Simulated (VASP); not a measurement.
Calculation: PBEsol GGA, VASP's PBE PAW potentials (set 64) (plane waves; VASP).

Input for VASP

**INCAR**
```
SYSTEM  =  HgTe
PREC  =  Accurate; ENCUT  =  500; LREAL  =  .FALSE.
LASPH  =  .TRUE.
EDIFF  =  1E-6; NELM  =  100; ALGO  =  Normal
LMAXMIX  =  6
ISMEAR  =  1; SIGMA  =  0.1
GGA  =  PS
IBRION  =  2; NSW  =  30; ISIF  =  3
EDIFFG  =  -0.01
LWAVE  =  .FALSE.; LCHARG  =  .FALSE.
LATTICE_CONSTRAINTS  =  .FALSE. .FALSE. .TRUE.
```

KPOINTS:
```
Automatic mesh
0
Gamma
5 7 7
0 0 0
```

**POSCAR**
```
HgTe
1
    6.6970961382     0.0000000000     0.0000000000
    0.0000000000     4.7485975192     0.0000000000
    0.0000000000     0.0000000000     4.4996419211
Hg Te
2 2
Direct
  0.0000000000   0.0000000000   0.0000000000
  0.5000000000   0.5000000000   0.5000000000
  0.2500000000   0.0000000000   0.5000000000
  0.7500000000   0.5000000000   1.0000000000
```

POTCAR, in this order: Hg Te (PBE.64 set). Program: vasp_std.

The resulting files:

**OUTCAR**
```
 ion  position               nearest neighbor table
   1  0.000  0.000  0.000-   3 2.80   3 2.80   4 2.91   4 2.91
   2  0.500  0.500  0.500-   4 2.80   4 2.80   3 2.91   3 2.91
   3  0.250  0.000  0.500-   1 2.80   1 2.80   2 2.91   2 2.91
   4  0.750  0.500  0.000-   2 2.80   2 2.80   1 2.91   1 2.91
  LATTYP: Found a simple orthorhombic cell.
 ALAT       =     4.4996419211
 B/A-ratio  =     1.0553278689
 C/A-ratio  =     1.4883620198
 Subroutine PRICEL returns following result:
  LATTYP: Found a body centered orthorhombic cell.
 ALAT       =     4.4996419211
 B/A-ratio  =     1.0553278689
 C/A-ratio  =     1.4883620198
 Subroutine GETGRP returns: Found  4 space group operations
The static configuration has the point symmetry C_2v.
The dynamic configuration has the point symmetry C_2v.
 Subroutine INISYM returns: Found  4 space group operations
 Subroutine IBZKPT returns following result:
 Found     48 irreducible k-points:

 Following reciprocal coordinates:
            Coordinates               Weight
  0.000000  0.000000  0.000000      1.000000
  0.200000  0.000000  0.000000      2.000000
  0.400000  0.000000  0.000000      2.000000
  0.000000  0.142857  0.000000      2.000000
  0.200000  0.142857  0.000000      4.000000
  0.400000  0.142857  0.000000      4.000000
  0.000000  0.285714  0.000000      2.000000
  0.200000  0.285714  0.000000      4.000000
  0.400000  0.285714  0.000000      4.000000
  0.000000  0.428571  0.000000      2.000000
  0.200000  0.428571  0.000000      4.000000
  0.400000  0.428571  0.000000      4.000000
  0.000000  0.000000  0.142857      2.000000
  0.200000  0.000000  0.142857      4.000000
  0.400000  0.000000  0.142857      4.000000
  0.000000  0.142857  0.142857      4.000000
  0.200000  0.142857  0.142857      8.000000
...
```

### OSZICAR
```
       N       E                     dE             d eps       ncg     rms          rms(c)
DAV:   1     0.231337991322E+03    0.23134E+03   -0.15475E+04  2112   0.137E+03
DAV:   2     0.384554215864E+01   -0.22749E+03   -0.22109E+03  2328   0.309E+02
DAV:   3    -0.896464257856E+01   -0.12810E+02   -0.12700E+02  2520   0.727E+01
DAV:   4    -0.914165718796E+01   -0.17701E+00   -0.17693E+00  2662   0.798E+00
DAV:   5    -0.914333475494E+01   -0.16776E-02   -0.16775E-02  2568   0.819E-01    0.994E+00
DAV:   6    -0.870275089579E+01    0.44058E+00   -0.12206E+00  2232   0.127E+01    0.780E+00
DAV:   7    -0.869301146850E+01    0.97394E-02   -0.38000E-01  2268   0.360E+00    0.288E+00
DAV:   8    -0.868715945755E+01    0.58520E-02   -0.45263E-02  2232   0.224E+00    0.821E-01
DAV:   9    -0.868704308259E+01    0.11637E-03   -0.43690E-03  2412   0.708E-01    0.255E-01
DAV:  10    -0.868695433123E+01    0.88751E-04   -0.46562E-04  2298   0.219E-01    0.522E-02
DAV:  11    -0.868696804276E+01   -0.13712E-04   -0.24202E-04  2320   0.131E-01    0.530E-02
DAV:  12    -0.868696265630E+01    0.53865E-05   -0.21389E-05  2334   0.437E-02    0.420E-02
DAV:  13    -0.868695967207E+01    0.29842E-05   -0.23304E-05  2274   0.366E-02    0.243E-02
DAV:  14    -0.868696001632E+01   -0.34425E-06   -0.28662E-06  1842   0.127E-02
   1 F= -.86869600E+01 E0= -.86869404E+01  d E =-.868696E+01
       N       E                     dE             d eps       ncg     rms          rms(c)
DAV:   1    -0.872290178513E+01   -0.35942E-01   -0.30786E+00  2112   0.121E+01    0.137E+00
DAV:   2    -0.870068907264E+01    0.22213E-01   -0.87888E-02  2370   0.301E+00    0.455E-01
DAV:   3    -0.869684145874E+01    0.38476E-02   -0.86278E-03  2262   0.716E-01    0.396E-01
DAV:   4    -0.869580534514E+01    0.10361E-02   -0.19253E-03  2334   0.307E-01    0.538E-02
DAV:   5    -0.869573863424E+01    0.66711E-04   -0.38327E-04  2340   0.191E-01    0.674E-02
DAV:   6    -0.869573968942E+01   -0.10552E-05   -0.25112E-05  2340   0.376E-02    0.573E-02
DAV:   7    -0.869574053632E+01   -0.84689E-06   -0.11354E-05  2208   0.306E-02    0.233E-02
DAV:   8    -0.869574029078E+01    0.24553E-06   -0.50314E-06  2352   0.214E-02
   2 F= -.86957403E+01 E0= -.86957209E+01  d E =-.878027E-02
       N       E                     dE             d eps       ncg     rms          rms(c)
DAV:   1    -0.869924284560E+01   -0.35023E-02   -0.33332E-01  2112   0.396E+00    0.443E-01
DAV:   2    -0.869682647991E+01    0.24164E-02   -0.95155E-03  2364   0.984E-01    0.144E-01
DAV:   3    -0.869640864873E+01    0.41783E-03   -0.95881E-04  2268   0.237E-01    0.126E-01
DAV:   4    -0.869629811407E+01    0.11053E-03   -0.20713E-04  2316   0.102E-01    0.171E-02
DAV:   5    -0.869629024678E+01    0.78673E-05   -0.41919E-05  2358   0.636E-02    0.217E-02
DAV:   6    -0.869629025815E+01   -0.11372E-07   -0.26674E-06  1824   0.122E-02
   3 F= -.86962903E+01 E0= -.86962704E+01  d E =-.933024E-02
       N       E                     dE             d eps       ncg     rms          rms(c)
DAV:   1    -0.870363353603E+01   -0.73433E-02   -0.77361E-01  2130   0.567E+00    0.475E-01
DAV:   2    -0.869976995605E+01    0.38636E-02   -0.12616E-02  2442   0.115E+00    0.168E-01
DAV:   3    -0.869910513624E+01    0.66482E-03   -0.15856E-03  2232   0.295E-01    0.146E-01
DAV:   4    -0.869895754931E+01    0.14759E-03   -0.27869E-04  2406   0.120E-01    0.266E-02
DAV:   5    -0.869894345876E+01    0.14091E-04   -0.76773E-05  2370   0.842E-02    0.254E-02
DAV:   6    -0.869894422389E+01   -0.76513E-06   -0.65805E-06  2238   0.227E-02
   4 F= -.86989442E+01 E0= -.86989157E+01  d E =-.265397E-02
       N       E                     dE             d eps       ncg     rms          rms(c)
DAV:   1    -0.872781105889E+01   -0.28868E-01   -0.42234E+00  2124   0.132E+01    0.109E+00
DAV:   2    -0.870648151493E+01    0.21330E-01   -0.69689E-02  2448   0.268E+00    0.394E-01
DAV:   3    -0.870282018252E+01    0.36613E-02   -0.88974E-03  2244   0.697E-01    0.339E-01
DAV:   4    -0.870201728971E+01    0.80289E-03   -0.15068E-03  2394   0.283E-01    0.637E-02
DAV:   5    -0.870193284581E+01    0.84444E-04   -0.42722E-04  2412   0.199E-01    0.593E-02
DAV:   6    -0.870193665841E+01   -0.38126E-05   -0.36655E-05  2238   0.532E-02    0.423E-02
DAV:   7    -0.870193860474E+01   -0.19463E-05   -0.48850E-06  2164   0.189E-02    0.199E-02
DAV:   8    -0.870193971441E+01   -0.11097E-05   -0.26920E-06  1872   0.142E-02    0.502E-03
DAV:   9    -0.870193981975E+01   -0.10534E-06   -0.11369E-07  1068   0.230E-03
   5 F= -.87019398E+01 E0= -.87018868E+01  d E =-.564956E-02
       N       E                     dE             d eps       ncg     rms          rms(c)
DAV:   1    -0.870263419635E+01   -0.69448E-03   -0.10165E-01  2130   0.206E+00    0.175E-01
DAV:   2    -0.870211500063E+01    0.51920E-03   -0.16797E-03  2466   0.426E-01    0.617E-02
DAV:   3    -0.870202686786E+01    0.88133E-04   -0.21054E-04  2250   0.108E-01    0.537E-02
DAV:   4    -0.870200798070E+01    0.18887E-04   -0.37336E-05  2406   0.438E-02    0.984E-03
DAV:   5    -0.870200641699E+01    0.15637E-05   -0.10503E-05  2352   0.311E-02    0.942E-03
DAV:   6    -0.870200656503E+01   -0.14804E-06   -0.83833E-07  1116   0.847E-03
   6 F= -.87020066E+01 E0= -.87019509E+01  d E =-.571631E-02
```

OUTCAR:
```
------------------------ aborting loop because EDIFF is reached ----------------------------------------
  FORCE on cell =-STRESS in cart. coord.  units (eV):
  Direction    XX          YY          ZZ          XY          YZ          ZX
  --------------------------------------------------------------------------------------
  Total       -1.4372781     -2.0607231     -0.0147116      0.0000000      0.0000000      0.0000000
  in kB      -16.1103898    -23.0985580     -0.1649018      0.0000000      0.0000000      0.0000000
  external PRESSURE =     -13.1246166 kB  Pullay stress =       0.0000000 kB
  volume of cell :      142.94
      direct lattice vectors                 reciprocal lattice vectors
     6.697096138  0.000000000  0.000000000     0.149318448  0.000000000  0.000000000
     0.000000000  4.748597519  0.000000000     0.000000000  0.210588494  0.000000000
     0.000000000  0.000000000  4.494624980     0.000000000  0.000000000  0.222487973
 POSITION                                       TOTAL-FORCE (eV/Angst)
 -----------------------------------------------------------------------------------
      6.66099      0.00000      4.49462         0.001700     -0.000000      0.000000
      3.31244      2.37430      2.24731         0.001700     -0.000000      0.000000
      1.71038      0.00000      2.24731        -0.001700      0.000000     -0.000000
      5.05893      2.37430      0.00000        -0.001700      0.000000     -0.000000
 -----------------------------------------------------------------------------------
    total drift:                               -0.001083     -0.000000      0.000000
  FREE ENERGIE OF THE ION-ELECTRON SYSTEM (eV)
  ---------------------------------------------------
  free  energy   TOTEN  =        -8.7020065650 eV

  energy  without entropy=       -8.7018395294  energy(sigma->0) =       -8.70195089

 reached required accuracy - stopping structural energy minimisation
```
(Selected blocks of OUTCAR.)

CONTCAR:
```
HgTe
   1.00000000000000
     6.6970961382000000    0.0000000000000000    0.0000000000000000
     0.0000000000000000    4.7485975191999996    0.0000000000000000
     0.0000000000000000    0.0000000000000000    4.4946249801044562
  Hg              Te
     2     2
Direct
     0.9946088388563856    0.0000000000000000    1.0000000000000000
     0.4946088388563856    0.5000000000000000    0.5000000000000000
     0.2553911611436144    0.0000000000000000    0.5000000000000000
     0.7553911611436144    0.5000000000000000    0.0000000000000000
```

File OUTCAR:
```
 val. band max:        2.4508333559   @ k =   0.0000   0.1429   0.0000

 cond. band min:       2.5129149192   @ k =   0.0000   0.0000   0.0000


 Fermi energy:         2.4922683891

 k-point     1 :       0.0000    0.0000    0.0000
  band No.  band energies     occupation
      1      -9.2545      2.00000
      2      -8.5789      2.00000
      3      -4.6666      2.00000
      4      -4.6557      2.00000
      5      -4.6267      2.00000
      6      -4.4688      2.00000
      7      -4.3573      2.00000
      8      -4.3461      2.00000
      9      -4.1946      2.00000
     10      -4.1762      2.00000
     11      -4.1271      2.00000
     12      -3.8254      2.00000
     13      -2.8652      2.00000
     14       0.1633      2.00000
     15       0.6116      2.00000
     16       1.3908      2.00000
     17       2.2786      2.01003
     18       2.3098      2.02703
     19       2.5129      0.65867
     20       4.1472     -0.00000
     21       5.1600      0.00000
     22       6.4256      0.00000

 k-point     2 :       0.2000    0.0000    0.0000
  band No.  band energies     occupation
      1      -9.1961      2.00000
      2      -8.6500      2.00000
      3      -4.6471      2.00000
      4      -4.6407      2.00000
      5      -4.6045      2.00000
      6      -4.4781      2.00000
      7      -4.3872      2.00000
      8      -4.3826      2.00000
      9      -4.2036      2.00000
     10      -4.1716      2.00000
     11      -4.1318      2.00000
     12      -4.0283      2.00000
     13      -2.4155      2.00000
     14       0.3204      2.00000
     15       0.5920      2.00000
     16       0.7566      2.00000
     17       1.9883      2.00000
     18       2.2657      2.00619
     19       3.0899     -0.00000
     20       4.1933     -0.00000
     21       5.2394      0.00000
     22       6.1978      0.00000

 k-point     3 :       0.4000    0.0000    0.0000
  band No.  band energies     occupation
      1      -9.0374      2.00000
...
```

Unless said otherwise, spin-orbit coupling is left out, though it shifts the bands of the heavy elements here.

The compound is HgTe in the zinc blende structure. This cell stands for a (110) film, without vacuum, held at an in-plane strain of +3 % and +3 % along x and y, counted from a reference cell that was not exactly cubic. The band edges are read on the coarse k-mesh, and band 19 is partly filled at Γ, so their separation of 0.06 eV is no evidence of a real gap. Symmetry was kept, so distortions that lower it aren't found.
